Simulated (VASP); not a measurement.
Given:

```
CELL_PARAMETERS angstrom
     -3.34177     3.34177     3.34177
      3.34177    -3.34177     3.34177
      3.34177     3.34177    -3.34177
ATOMIC_POSITIONS crystal
  Hf 0.87500 0.25000 0.12500
  Hf 0.75000 0.37500 0.62500
  Hf 0.62500 0.75000 0.37500
  Hf 0.25000 0.12500 0.87500
  Hf 0.12500 0.87500 0.25000
  Hf 0.37500 0.62500 0.75000
  N  0.50000 0.00000 0.63366
  N  0.00000 0.13366 0.50000
  N  0.86634 0.86634 0.86634
  N  0.13366 0.50000 0.00000
  N  0.00000 0.63366 0.50000
  N  0.50000 0.00000 0.13366
  N  0.63366 0.50000 0.00000
  N  0.36634 0.36634 0.36634
```

Method: PBE GGA, VASP's PBE PAW potentials (set 64) (plane waves; VASP). Numerical set-up: LREAL = Auto, 560 eV cut-off, 7×7×7 Γ-centred mesh, Fermi-Dirac smearing of 0.050 eV, potentials Hf_pv N.

### Question
The ions, cell shape and volume are relaxed. Predict the relaxed structure.

### Answer

```
CELL_PARAMETERS angstrom
     -3.35461     3.35461     3.35461
      3.35461    -3.35461     3.35461
      3.35461     3.35461    -3.35461
ATOMIC_POSITIONS crystal
  Hf 0.87500 0.25000 0.12500
  Hf 0.75000 0.37500 0.62500
  Hf 0.62500 0.75000 0.37500
  Hf 0.25000 0.12500 0.87500
  Hf 0.12500 0.87500 0.25000
  Hf 0.37500 0.62500 0.75000
  N  0.50000 0.00000 0.63389
  N  0.00000 0.13389 0.50000
  N  0.86611 0.86611 0.86611
  N  0.13389 0.50000 0.00000
  N  0.00000 0.63389 0.50000
  N  0.50000 0.00000 0.13389
  N  0.63389 0.50000 0.00000
  N  0.36611 0.36611 0.36611
```
Space group I-43d (220), at a tolerance of 0.03 Å.

### Question
How do energy and volume change from the first to the last step?

### Answer
The energy (σ→0) changes by -1.3 meV/atom and the volume by +1.2 %, in 4 ionic steps.

```
step  E(σ→0) (eV)  max force (eV/Å)  pressure (GPa)  volume (Å³)
----  -----------  ----------------  --------------  -----------
1       -148.6067             0.076            3.40       149.28
2       -148.5665             0.140           -5.68       154.22
3       -148.6254             0.005           -0.02       151.04
4       -148.6254             0.004            0.05       151.00
```

The structure comes from a computed database's Hf3N4 entry, the cubic Th3P4-type structure. This run relaxes it. Symmetry was kept, so distortions that lower it aren't found. The run is one of a series of settings (EDIFF = 1E-09, EDIFFG = -0.005, ENCUT = 560, IBRION = 2, ISIF = 3, NSW = 50, KPOINTS 7×7×7 Γ-centred mesh against the base run), some of them coarse on purpose.
